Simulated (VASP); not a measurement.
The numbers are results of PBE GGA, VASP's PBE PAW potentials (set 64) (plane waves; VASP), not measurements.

The input files of a VASP run:

POSCAR:
```
Cd
5.7032150
  0.2635972868  -0.4451527779   0.0000000000
  0.2635972868   0.4451527779   0.0000000000
  0.0000000000   0.0000000000   1.0000000000
Cd
2
direct
  0.3333330000   0.6666670000   0.2500000000
  0.6857740000   0.3524400000   0.7500000000
```

**INCAR**
```
# general
SYSTEM =Cd
PREC   =Accurate
ENCUT  =800
LREAL  =.FALSE.
LASPH  =.TRUE.

# electronic loop
EDIFF  =1E-6
NELM   =100
ALGO   =Normal
LMAXMIX=4

# smearing
ISMEAR =1
SIGMA  =0.1

# functional
GGA    =PE

# ions
ISIF   =2

# output
LWAVE  =.FALSE.
LCHARG =.FALSE.
```

### KPOINTS
```
Automatic
0
gamma
 13 13 6
```

POTCAR, in this order: Cd (PBE.64 set). Program: vasp_std.

Output

**OSZICAR**
```
       N       E                     dE             d eps       ncg     rms          rms(c)
DAV:   1     0.207764109441E+03    0.20776E+03   -0.16951E+04 10880   0.210E+03
DAV:   2     0.261932642876E+01   -0.20514E+03   -0.19930E+03 11016   0.429E+02
DAV:   3    -0.156912971041E+01   -0.41885E+01   -0.41821E+01 13584   0.721E+01
DAV:   4    -0.157461913988E+01   -0.54894E-02   -0.54893E-02 12344   0.233E+00
DAV:   5    -0.157463434666E+01   -0.15207E-04   -0.15207E-04 13816   0.110E-01    0.450E+00
DAV:   6    -0.147620019060E+01    0.98434E-01   -0.29184E-01 11496   0.707E+00    0.355E+00
DAV:   7    -0.147181328642E+01    0.43869E-02   -0.32579E-02 12336   0.190E+00    0.166E+00
DAV:   8    -0.147216858487E+01   -0.35530E-03   -0.36170E-03 11744   0.874E-01    0.925E-02
DAV:   9    -0.147220947065E+01   -0.40886E-04   -0.25736E-05 14272   0.618E-02    0.368E-02
DAV:  10    -0.147225081132E+01   -0.41341E-04   -0.36664E-05 11792   0.705E-02    0.411E-03
DAV:  11    -0.147225079137E+01    0.19952E-07   -0.36149E-08  8816   0.210E-03
   1 F= -.14722508E+01 E0= -.14720792E+01  d E =-.514714E-03
```

File OUTCAR:
```
------------------------ aborting loop because EDIFF is reached ----------------------------------------
  FORCE on cell =-STRESS in cart. coord.  units (eV):
  Direction    XX          YY          ZZ          XY          YZ          ZX
  --------------------------------------------------------------------------------------
  Total        0.6399884      1.4235203      0.3976965      0.0098063      0.0000000      0.0000000
  in kB       23.5528490     52.3883817     14.6360230      0.3608919      0.0000000      0.0000000
  external PRESSURE =      30.1924179 kB  Pullay stress =       0.0000000 kB
  volume of cell :       43.54
      direct lattice vectors                 reciprocal lattice vectors
     1.503352000 -2.538802000  0.000000000     0.332590105 -0.196943283  0.000000000
     1.503352000  2.538802000  0.000000000     0.332590105  0.196943283  0.000000000
     0.000000000  0.000000000  5.703215000     0.000000000  0.000000000  0.175339699
 POSITION                                       TOTAL-FORCE (eV/Angst)
 -----------------------------------------------------------------------------------
      1.50335      0.84627      1.42580         0.015223     -0.005218     -0.000000
      1.56080     -0.84627      4.27741        -0.015223      0.005218      0.000000
 -----------------------------------------------------------------------------------
    total drift:                               -0.000002      0.000001     -0.000000
  FREE ENERGIE OF THE ION-ELECTRON SYSTEM (eV)
  ---------------------------------------------------
  free  energy   TOTEN  =        -1.4722507914 eV

  energy  without entropy=       -1.4717360771  energy(sigma->0) =       -1.47207922
```
(Selected blocks of OUTCAR.)

The crystal is Cd in a distorted hcp structure: the lattice is strained in the plane, so that it is no longer hexagonal, and atoms are displaced from their ideal sites. The cell was not relaxed at this level, and the unequal in-plane stresses belong to this strained cell, not to ideal hcp Cd. The run is one of a series of settings (ENCUT = 800 against the base run), some of them coarse on purpose.
